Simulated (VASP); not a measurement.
Calculation: PBE GGA with D3 dispersion (Becke-Johnson damping), VASP's PBE PAW potentials (set 64) (plane waves; VASP 6.6.1).

A VASP calculation is set up with these files.

**INCAR**
```
! general
SYSTEM  = HgTe
PREC    = Accurate
ENCUT   = 520   ! plane-wave cut-off (eV)
LREAL   = .FALSE.   ! projection in real space or not
LASPH   = .TRUE.
ICHARG  = 11   ! fixed density

! electronic loop
EDIFF   = 1E-7
NELM    = 100   ! most electronic steps
ALGO    = Normal   ! blocked Davidson
LMAXMIX = 6

! smearing
ISMEAR  = 0   ! Gaussian
SIGMA   = 0.05   ! width (eV)

! functional
GGA     = PE   ! PBE
IVDW    = 12

! output
LWAVE   = .FALSE.
LCHARG  = .FALSE.
LORBIT  = 11   ! lm-projected
```

### KPOINTS
```
k-points along high-symmetry lines
15
Line-mode
Reciprocal
  0.000000   0.000000   0.000000 ! GAMMA
 -0.500000  -0.500000   0.000000 ! X

 -0.500000  -0.500000   0.000000 ! X
 -0.375000  -0.375000   0.250000 ! U

 -0.375000   0.000000   0.375000 ! K
  0.000000   0.000000   0.000000 ! GAMMA

  0.000000   0.000000   0.000000 ! GAMMA
 -0.000000  -0.000000   0.500000 ! L

 -0.000000  -0.000000   0.500000 ! L
 -0.500000  -0.250000   0.250000 ! W

 -0.500000  -0.250000   0.250000 ! W
 -0.500000  -0.500000   0.000000 ! X
```

File POSCAR:
```
HgTe
1
    0.0000000000     3.2751788678     3.2751788678
    3.2751788678     0.0000000000     3.2751788678
    3.2751788678     3.2751788678     0.0000000000
Hg Te
1 1
Direct
  0.0000000000   0.0000000000   0.0000000000
  0.2500000000   0.2500000000   0.2500000000
```

POTCAR, in this order: Hg Te (PBE.64 set). Program: vasp_std. Read from the step before: CHGCAR.

The run wrote:

File OUTCAR:
```
 ion  position               nearest neighbor table
   1  0.000  0.000  0.000-   2 2.84   2 2.84   2 2.84   2 2.84
   2  0.250  0.250  0.250-   1 2.84   1 2.84   1 2.84   1 2.84
  LATTYP: Found a face centered cubic cell.
 ALAT       =     6.5503577356
 Subroutine PRICEL returns:
 Original cell was already a primitive cell.
 Subroutine GETGRP returns: Found 24 space group operations
The static configuration has the point symmetry T_d .
The dynamic configuration has the point symmetry T_d .
 Subroutine INISYM returns: Found 24 space group operations
   k-points           NKPTS =     90   k-points in BZ     NKDIM =     90   number of bands    NBANDS=     13
   number of dos      NEDOS =    301   number of ions     NIONS =      2
   total plane-waves  NPLWV =  46656
   dimension x,y,z NGX =    36 NGY =   36 NGZ =   36
   dimension x,y,z NGXF=    72 NGYF=   72 NGZF=   72
   ions per type =               1   1
   PREC   = accura    normal or accurate (medium, high low for compatibility)
   ISTART =      0    job   : 0-new  1-cont  2-samecut
   ICHARG =     11    charge: 1-file 2-atom 10-const
   ISPIN  =      1    spin polarized calculation?
   LNONCOLLINEAR =      F non collinear calculations
   LSORBIT =      F    spin-orbit coupling
   INIWAV =      1    electr: 0-lowe 1-rand  2-diag
   ENCUT  =  520.0 eV  38.22 Ry    6.18 a.u.   8.61  8.61  8.61*2*pi/ulx,y,z
   NELM   =    100;   NELMIN=  2; NELMDL= -5     # of ELM steps
   EDIFF  = 0.1E-06   stopping-criterion for ELM
   LREAL  =      F    real-space projection
   NLSPLINE    = F    spline interpolate recip. space projectors
   LMAXMIX     =    6 max onsite mixed and CHGCAR
   VOSKOWN=      0    Vosko Wilk Nusair interpolation
   EDIFFG = 0.1E-05   stopping-criterion for IOM
   NSW    =      0    number of steps for IOM
   NBLOCK =      1;   KBLOCK =      1    inner block; outer block
   IBRION =     -1    ionic relax: 0-MD 1-quasi-New 2-CG
   NFREE  =      0    steps in history (QN), initial steepest desc. (CG)
   ISIF   =      2    stress and relaxation
   ISYM   =      2    0-nonsym 1-usesym 2-fastsym
   TEIN   =    0.0    initial temperature
   TEBEG  =    0.0;   TEEND  =   0.0 temperature during run
   SMASS  =  -3.00    Nose mass-parameter (am)
   PSTRESS=    0.0 pullay stress
   NELECT =      18.0000    total number of electrons
   EFERMI =   0.00;   METHOD = LEGACY
   ISMEAR =     0;   SIGMA  =   0.05  broadening in eV -4-tet -1-fermi 0-gaus
   IALGO  =     38    algorithm
   LDIAG  =      T    sub-space diagonalisation (order eigenvalues)
   IMIX   =      4    mixing-type and parameters
     AMIX     =   0.40;   BMIX     =  1.00
     AMIX_MAG =   1.60;   BMIX_MAG =  1.00
     AMIN     =   0.10
   GGA     = PE    functional components
   VOSKOWN =     0    Vosko Wilk Nusair interpolation
   LHFCALC =     F    Hartree Fock is set to
   LHFONE  =     F    Hartree Fock one center treatment
   AEXX    =    0.0000 exact exchange contribution
   IVDW    =    12    specifies the selected vdW correction
   LEPSILON=     F    determine dielectric tensor
   LRPA    =     F    only Hartree local field effects (RPA)
  energy-cutoff  :      520.00
  volume of cell :       70.26
      direct lattice vectors                 reciprocal lattice vectors
     0.000000000  3.275178868  3.275178868    -0.152663418  0.152663418  0.152663418
     3.275178868  0.000000000  3.275178868     0.152663418 -0.152663418  0.152663418
     3.275178868  3.275178868  0.000000000     0.152663418  0.152663418 -0.152663418
 k-point     1 :   0.0000 0.0000 0.0000  plane waves:    1917
 k-point     2 :  -0.0357-0.0357 0.0000  plane waves:    1905
 k-point     3 :  -0.0714-0.0714 0.0000  plane waves:    1889
 k-point     4 :  -0.1071-0.1071 0.0000  plane waves:    1900
 k-point     5 :  -0.1429-0.1429 0.0000  plane waves:    1892
 k-point     6 :  -0.1786-0.1786 0.0000  plane waves:    1908
 k-point     7 :  -0.2143-0.2143 0.0000  plane waves:    1904
 k-point     8 :  -0.2500-0.2500 0.0000  plane waves:    1924
 k-point     9 :  -0.2857-0.2857 0.0000  plane waves:    1904
 k-point    10 :  -0.3214-0.3214 0.0000  plane waves:    1884
...
```

OSZICAR:
```
       N       E                     dE             d eps       ncg     rms          rms(c)
DAV:   1     0.107555017702E+03    0.10756E+03   -0.81800E+03  2356   0.119E+03
DAV:   2     0.165226859336E+01   -0.10590E+03   -0.10061E+03  2595   0.268E+02
DAV:   3    -0.265874096413E+01   -0.43110E+01   -0.42524E+01  2835   0.547E+01
DAV:   4    -0.270330231217E+01   -0.44561E-01   -0.44218E-01  3306   0.515E+00
DAV:   5    -0.270348100954E+01   -0.17870E-03   -0.17868E-03  2810   0.289E-01
DAV:   6    -0.270348534104E+01   -0.43315E-05   -0.43316E-05  3344   0.318E-02
DAV:   7    -0.270348539507E+01   -0.54022E-07   -0.54245E-07  2566   0.247E-03
   1 F= -.33910997E+01 E0= -.33895040E+01  d E =-.319128E-02
```

File OUTCAR:
```
 val. band max:        2.6833023502   @ k =   0.0000   0.0000   0.0000

 cond. band min:       2.7957185112   @ k =   0.0000   0.0000   0.0357



 k-point     1 :       0.0000    0.0000    0.0000
  band No.  band energies     occupation
      1      -9.0253      2.00000
      2      -4.4453      2.00000
      3      -4.4453      2.00000
      4      -4.4453      2.00000
      5      -3.9625      2.00000
      6      -3.9625      2.00000
      7       1.8630      2.00000
      8       2.6833      1.47676
      9       2.6833      1.47676
     10       2.6833      1.47676
     11       6.9839      0.00000
     12       6.9839      0.00000
     13       6.9839      0.00000

 k-point     2 :      -0.0357   -0.0357    0.0000
  band No.  band energies     occupation
      1      -9.0173      2.00000
      2      -4.4443      2.00000
      3      -4.4420      2.00000
      4      -4.4420      2.00000
      5      -3.9636      2.00000
      6      -3.9617      2.00000
      7       1.6818      2.00000
      8       2.6440      1.92002
      9       2.6440      1.92002
     10       2.8628      0.00001
     11       6.9003      0.00000
     12       7.0356      0.00000
     13       7.0356      0.00000

 k-point     3 :      -0.0714   -0.0714    0.0000
  band No.  band energies     occupation
      1      -8.9936      2.00000
      2      -4.4412      2.00000
      3      -4.4324      2.00000
      4      -4.4324      2.00000
      5      -3.9672      2.00000
      6      -3.9596      2.00000
      7       1.3295      2.00000
      8       2.5322      2.00000
      9       2.5322      2.00000
     10       3.2078      0.00000
     11       6.6965      0.00000
     12       7.1844      0.00000
     13       7.1844      0.00000

 k-point     4 :      -0.1071   -0.1071    0.0000
  band No.  band energies     occupation
      1      -8.9551      2.00000
      2      -4.4352      2.00000
      3      -4.4168      2.00000
      4      -4.4168      2.00000
...
```

The density is held fixed in this step, so its total energy and stress have no physical meaning. Unless said otherwise, spin-orbit coupling is left out, though it shifts the bands of the heavy elements here.

The band edges that VASP prints don't mean a gap: bands 8 to 10 are degenerate at Γ and partly filled, so filled and empty bands touch there and the gap is zero. The printed conduction band minimum is only the lowest empty level at the next k-points of the path.

The compound is HgTe in the zinc blende structure. It was relaxed first.
